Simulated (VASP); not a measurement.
# ZnCo2O4 (Fd-3m) in VASP: single point with r2SCAN

Aim: the single point of ZnCo2O4 with r2SCAN.

All numbers are computed with VASP 6.6.1; they aren't measurements. Logs are shortened: lines on timing, memory, paths and dates and some standing lists are left out, and cuts for length are marked.

## (1) The structure

It takes space group Fd-3m (No. 227, cubic). Conventional cell: a = 8.251 Å, b = 8.251 Å, c = 8.251 Å, α = 90.00°, β = 90.00°, γ = 90.00°. Zn (site symmetry -43m) is surrounded by 4 O at 1.93 Å. Co (site symmetry -3m) is surrounded by 6 O at 1.98 Å. Around O (site symmetry 3m) lie 1 Zn at 1.93 Å and 3 Co at 1.98 Å.

The cell was built by a generator and needn't be a form met in nature.

## (2) Single point, r2SCAN

Input file POSCAR:

```
ZnCo2O4
1.0
    0.0000000000      4.1256169600      4.1256169600
    4.1256169600      0.0000000000      4.1256169600
    4.1256169600      4.1256169600      0.0000000000
Zn Co O
2 4 8
Direct
    0.0000000000      0.0000000000      0.0000000000
    0.2500000000      0.2500000000      0.2500000000
    0.6250000000      0.6250000000      0.6250000000
    0.1250000000      0.6250000000      0.6250000000
    0.6250000000      0.6250000000      0.1250000000
    0.6250000000      0.1250000000      0.6250000000
    0.3850000000      0.3850000000      0.3850000000
    0.4050000000      0.8650000000      0.8650000000
    0.3850000000      0.3850000000      0.8450000000
    0.8650000000      0.4050000000      0.8650000000
    0.8450000000      0.3850000000      0.3850000000
    0.8650000000      0.8650000000      0.8650000000
    0.3850000000      0.8450000000      0.3850000000
    0.8650000000      0.8650000000      0.4050000000
```

Input file INCAR.step1:

```
  PREC = Accurate
  ENCUT = 520
  ISMEAR = -1
  SIGMA = 0.1
  LREAL = F
  LASPH = T
  NELM = 100
  NBANDS = 67
  GGA = PE
  ALGO = Normal
  EDIFF = 1E-4
  LWAVE = T
  LCHARG = F
```

Input file INCAR.step2:

```
  PREC = Accurate
  ENCUT = 520
  EDIFF = 1E-6
  ISMEAR = -1
  SIGMA = 0.1
  LREAL = F
  LASPH = T
  NELM = 100
  ALGO = Normal
  ISIF = 2
  LWAVE = F
  LCHARG = F
  METAGGA = R2SCAN
  LMIXTAU = T
  NBANDS = 67
  ISTART = 1
```

Input file KPOINTS:

```
Automatic mesh
0
Gamma
  6 6 6
```

Potentials or basis: VASP PAW PBE potentials, release 64 (Zn, Co, O).

On the command line:

```bash
$ cat potpaw_PBE.64/Zn/POTCAR potpaw_PBE.64/Co/POTCAR potpaw_PBE.64/O/POTCAR > POTCAR
$ cp INCAR.step1 INCAR
$ mpirun -np 1 vasp_std > vasp.out
$ cp INCAR.step2 INCAR
$ mpirun -np 1 vasp_std > vasp.out
```

OUTCAR:

```text
PREC = Accurate
   ENCUT = 520
   EDIFF = 1E-6
   ISMEAR = -1
   LREAL = F
   LASPH = T
   NELM = 100
   ISIF = 2
   METAGGA = R2SCAN
   ISTART = 1

 ion  position               nearest neighbor table
   1  0.000  0.000  0.000-  12 1.93  10 1.93   8 1.93  14 1.93
   2  0.250  0.250  0.250-   7 1.93   9 1.93  11 1.93  13 1.93
   3  0.625  0.625  0.625-   8 1.98   9 1.98  10 1.98  11 1.98  13 1.98  14 1.98   4 2.92   5 2.92
                             6 2.92   5 2.92   6 2.92   4 2.92
   4  0.125  0.625  0.625-   9 1.98  10 1.98  13 1.98  14 1.98   7 1.98  12 1.98   3 2.92   5 2.92
                             6 2.92   3 2.92   5 2.92   6 2.92
   5  0.625  0.625  0.125-   8 1.98  10 1.98  11 1.98  13 1.98  12 1.98   7 1.98   3 2.92   3 2.92
                             4 2.92   6 2.92   6 2.92   4 2.92
   6  0.625  0.125  0.625-   8 1.98   9 1.98  11 1.98  14 1.98  12 1.98   7 1.98   3 2.92   5 2.92
                             3 2.92   4 2.92   5 2.92   4 2.92
   7  0.385  0.385  0.385-   2 1.93   4 1.98   5 1.98   6 1.98
   8  0.405  0.865  0.865-   1 1.93   5 1.98   6 1.98   3 1.98
   9  0.385  0.385  0.845-   2 1.93   4 1.98   6 1.98   3 1.98
  10  0.865  0.405  0.865-   1 1.93   4 1.98   5 1.98   3 1.98
  11  0.845  0.385  0.385-   2 1.93   5 1.98   6 1.98   3 1.98
  12  0.865  0.865  0.865-   1 1.93   4 1.98   5 1.98   6 1.98
  13  0.385  0.845  0.385-   2 1.93   4 1.98   5 1.98   3 1.98
  14  0.865  0.865  0.405-   1 1.93   4 1.98   6 1.98   3 1.98

  LATTYP: Found a face centered cubic cell.
 ALAT       =     8.2512339200

  Lattice vectors:

 A1 = (   0.0000000000,   4.1256169600,   4.1256169600)
 A2 = (   4.1256169600,   0.0000000000,   4.1256169600)
 A3 = (   4.1256169600,   4.1256169600,   0.0000000000)

Analysis of symmetry for initial positions (statically):
=====================================================================
 Subroutine PRICEL returns:
 Original cell was already a primitive cell.

 Routine SETGRP: Setting up the symmetry group for a
 face centered cubic supercell.

 Subroutine GETGRP returns: Found 48 space group operations
 (whereof 24 operations were pure point group operations)
 out of a pool of 48 trial point group operations.

The static configuration has the point symmetry T_d .
 The point group associated with its full space group is O_h .

Analysis of symmetry for dynamics (positions and initial velocities):
=====================================================================
 Subroutine PRICEL returns:
 Original cell was already a primitive cell.

 Routine SETGRP: Setting up the symmetry group for a
 face centered cubic supercell.

 Subroutine GETGRP returns: Found 48 space group operations
 (whereof 24 operations were pure point group operations)
 out of a pool of 48 trial point group operations.

The dynamic configuration has the point symmetry T_d .
 The point group associated with its full space group is O_h .

 Subroutine INISYM returns: Found 48 space group operations
 (whereof 24 operations are pure point group operations),
 and found     1 'primitive' translations

----------------------------------------------------------------------------------------

                                     Primitive cell

  volume of cell :     140.4419

  direct lattice vectors                    reciprocal lattice vectors
     0.000000000  4.125616960  4.125616960    -0.121193995  0.121193995  0.121193995
     4.125616960  0.000000000  4.125616960     0.121193995 -0.121193995  0.121193995
     4.125616960  4.125616960  0.000000000     0.121193995  0.121193995 -0.121193995

  length of vectors
     5.834503458  5.834503458  5.834503458     0.209914156  0.209914156  0.209914156

  position of ions in fractional coordinates (direct lattice)
     0.000000000  0.000000000  0.000000000
     0.250000000  0.250000000  0.250000000
     0.625000000  0.625000000  0.625000000
     0.125000000  0.625000000  0.625000000
     0.625000000  0.625000000  0.125000000
     0.625000000  0.125000000  0.625000000
     0.385000000  0.385000000  0.385000000
     0.405000000  0.865000000  0.865000000
     0.385000000  0.385000000  0.845000000
     0.865000000  0.405000000  0.865000000
     0.845000000  0.385000000  0.385000000
     0.865000000  0.865000000  0.865000000
     0.385000000  0.845000000  0.385000000
[... 32 lines left out ...]
     0.020198999  0.020198999 -0.020198999     0.000000000  0.000000000  0.166666667

  Length of vectors
     0.034985693  0.034985693  0.034985693

  Shift w.r.t. Gamma in fractional coordinates (k-lattice)
     0.000000000  0.000000000  0.000000000

 Subroutine IBZKPT returns following result:
 ===========================================

 Found     16 irreducible k-points:

 Following reciprocal coordinates:
            Coordinates               Weight
  0.000000  0.000000  0.000000      1.000000
  0.166667  0.000000  0.000000      8.000000
  0.333333  0.000000  0.000000      8.000000
  0.500000  0.000000  0.000000      4.000000
  0.166667  0.166667  0.000000      6.000000
  0.333333  0.166667  0.000000     24.000000
[... 8 lines left out ...]
 -0.333333  0.333333  0.166667     24.000000
 -0.333333  0.500000  0.166667     12.000000
   k-points           NKPTS =     16   k-points in BZ     NKDIM =     16   number of bands    NBANDS=     67
   number of dos      NEDOS =    301   number of ions     NIONS =     14
   total plane-waves  NPLWV = 110592
   dimension x,y,z NGX =    48 NGY =   48 NGZ =   48
   dimension x,y,z NGXF=    96 NGYF=   96 NGZF=   96
   ions per type =               2   4   8
   NGX,Y,Z   is equivalent  to a cutoff of  13.68, 13.68, 13.68 a.u.
   NGXF,Y,Z  is equivalent  to a cutoff of  27.35, 27.35, 27.35 a.u.
 SYSTEM =  unknown system
   PREC   = accura    normal or accurate (medium, high low for compatibility)
   ISTART =      1    job   : 0-new  1-cont  2-samecut
   ICHARG =      0    charge: 1-file 2-atom 10-const
   ISPIN  =      1    spin polarized calculation?
   LNONCOLLINEAR =      F non collinear calculations
   LSORBIT =      F    spin-orbit coupling
   LASPH  =      T    aspherical Exc in radial PAW
   ENCUT  =  520.0 eV  38.22 Ry    6.18 a.u.  10.85 10.85 10.85*2*pi/ulx,y,z
   NELM   =    100;   NELMIN=  2; NELMDL=  0     # of ELM steps
   EDIFF  = 0.1E-05   stopping-criterion for ELM
   LREAL  =      F    real-space projection
   EDIFFG = 0.1E-04   stopping-criterion for IOM
   NSW    =      0    number of steps for IOM
   IBRION =     -1    ionic relax: 0-MD 1-quasi-New 2-CG
   NFREE  =      0    steps in history (QN), initial steepest desc. (CG)
   ISIF   =      2    stress and relaxation
   ISYM   =      2    0-nonsym 1-usesym 2-fastsym
   POTIM  = 0.5000    time-step for ionic-motion
   TEBEG  =    0.0;   TEEND  =   0.0 temperature during run
   PSTRESS=    0.0 pullay stress
   NELECT =     108.0000    total number of electrons
   NUPDOWN=      -1.0000    fix difference up-down
   EMIN   =  10.00;   EMAX   =-10.00  energy-range for DOS
   EFERMI =   0.00;   METHOD = LEGACY
   ISMEAR =    -1;   SIGMA  =   0.10  broadening in eV -4-tet -1-fermi 0-gaus
   EFERMI_NEDOS =   21; number of points for ismear=-14 and -15
   IALGO  =     38    algorithm
   IMIX   =      4    mixing-type and parameters
     AMIX     =   0.40;   BMIX     =  1.00
     AMIX_MAG =   1.60;   BMIX_MAG =  1.00
  volume/ion in A,a.u.               =      10.03        67.70
  Fermi-wavevector in a.u.,A,eV,Ry     =   1.499859  2.834323 30.607365  2.249578
  Thomas-Fermi vector in A             =   2.611435
   LORBIT       =      0    0 simple, 1 ext, 2 COOP (PROOUT), +10 PAW based schemes
   METAGGA = R2SCAN    functional components
   LHFCALC =     F    Hartree Fock is set to
   AEXX    =    0.0000 exact exchange contribution
   IVDW    =     0    specifies the selected vdW correction
   LEPSILON=     F    determine dielectric tensor
   LRPA    =     F    only Hartree local field effects (RPA)
 non-spin polarized calculation
  energy-cutoff  :      520.00
  volume of cell :      140.44
 maximum number of plane-waves:      3812
 NGX is ok and might be reduce to    48
   NGX = 21   NGY = 21   NGZ = 21

 number of electron     108.0000025 magnetization

 Free energy of the ion-electron system (eV)
  ---------------------------------------------------
  ext. energy  EPLUGINS =         0.00000000
  ---------------------------------------------------
  free energy    TOTEN  =      -138.54444322 eV

  energy without entropy =     -138.54357648  energy(sigma->0) =     -138.54400985

 E-fermi :   4.7962     XC(G=0): -12.4789

 val. band max:        3.9769082262   @ k =   0.5000   0.5000   0.0000
 cond. band min:       5.4345621795   @ k =   0.5000   0.5000   0.0000
 fundamental gap:      1.4576539533
 Fermi energy:         4.7961854253

 k-point     1 :       0.0000    0.0000    0.0000
  band No.  band energies     occupation
      1     -16.2881      2.00000
      2     -15.0637      2.00000
      3     -14.8501      2.00000
      4     -14.8501      2.00000
      5     -14.8501      2.00000
      6     -14.8202      2.00000
[... 1093 lines left out ...]
     65      12.8000      0.00000
     66      12.8001      0.00000
 [bands above 66 left out]

------------------------ aborting loop because EDIFF is reached ----------------------------------------

  FORCE on cell =-STRESS in cart. coord.  units (eV):
  Direction    XX          YY          ZZ          XY          YZ          ZX
  --------------------------------------------------------------------------------------
  -------------------------------------------------------------------------------------
  Total      -13.4926232    -13.4926232    -13.4926232     -0.0000000      0.0000000      0.0000000
  in kB     -153.9253914   -153.9253914   -153.9253914     -0.0000000      0.0000000      0.0000000
  external PRESSURE =    -153.9253914 kB  Pullay stress =       0.0000000 kB

 VOLUME and BASIS-vectors are now :
 -----------------------------------------------------------------------------
  energy-cutoff  :      520.00
  volume of cell :      140.44
      direct lattice vectors                 reciprocal lattice vectors
     0.000000000  4.125616960  4.125616960    -0.121193995  0.121193995  0.121193995
     4.125616960  0.000000000  4.125616960     0.121193995 -0.121193995  0.121193995
     4.125616960  4.125616960  0.000000000     0.121193995  0.121193995 -0.121193995

 POSITION                                       TOTAL-FORCE (eV/Angst)
 -----------------------------------------------------------------------------------
      0.00000      0.00000      0.00000        -0.000000     -0.000000     -0.000000
      2.06281      2.06281      2.06281        -0.000000     -0.000000     -0.000000
      5.15702      5.15702      5.15702        -0.000000     -0.000000     -0.000000
      5.15702      3.09421      3.09421        -0.000000     -0.000000     -0.000000
      3.09421      3.09421      5.15702        -0.000000     -0.000000     -0.000000
      3.09421      5.15702      3.09421        -0.000000     -0.000000     -0.000000
      3.17673      3.17673      3.17673         1.081314      1.081314      1.081314
      7.13732      5.23953      5.23953        -1.081314      1.081314      1.081314
      5.07451      5.07451      3.17673        -1.081314     -1.081314      1.081314
      5.23953      7.13732      5.23953         1.081314     -1.081314      1.081314
      3.17673      5.07451      5.07451         1.081314     -1.081314     -1.081314
      7.13732      7.13732      7.13732        -1.081314     -1.081314     -1.081314
      5.07451      3.17673      5.07451        -1.081314      1.081314     -1.081314
      5.23953      5.23953      7.13732         1.081314      1.081314     -1.081314
 -----------------------------------------------------------------------------------
    total drift:                               -0.000000     -0.000000      0.000000

  FREE ENERGIE OF THE ION-ELECTRON SYSTEM (eV)
  ---------------------------------------------------
  free  energy   TOTEN  =      -138.5444432247 eV

  energy  without entropy=     -138.5435764823  energy(sigma->0) =     -138.54400985
```

It took 9.5 min on 1 thread of Intel Xeon Platinum 8488C (Sapphire Rapids), shared host; peak memory 0.42 GiB.

Results:

| Item | Value |
| --- | --- |
| Free energy | -138.5444 eV |
| Pressure | -15.4 GPa |
| Largest force | 1.873 eV/Å |
| Band gap on the k mesh | 1.46 eV, direct |

Forces in eV/Å, atoms in the order of the input:
```
Zn   0.000  0.000  0.000
Zn   0.000  0.000  0.000
Co   0.000  0.000  0.000
Co   0.000  0.000  0.000
Co   0.000  0.000  0.000
Co   0.000  0.000  0.000
O    1.081  1.081  1.081
O   -1.081  1.081  1.081
O   -1.081 -1.081  1.081
O    1.081 -1.081  1.081
O    1.081 -1.081 -1.081
O   -1.081 -1.081 -1.081
O   -1.081  1.081 -1.081
O    1.081  1.081 -1.081
```

Levels at points of the mesh, in eV from the valence-band top:
```
           k point  band 52  band 53  band 54  band 55  band 56  band 57
(0.00, 0.00, 0.00)    -0.34    -0.34    -0.34     2.36     2.36     2.36
(0.50, 0.00, 0.00)    -0.37    -0.37    -0.23     1.91     2.09     2.09
(0.50, 0.50, 0.00)    -0.15     0.00     0.00     1.46     1.46     1.81
```

Caveat: so large a pressure means that the cell lies far from this level's equilibrium, or that cutoff or potentials fall short; the potentials were made for another functional, which shifts forces and pressure.
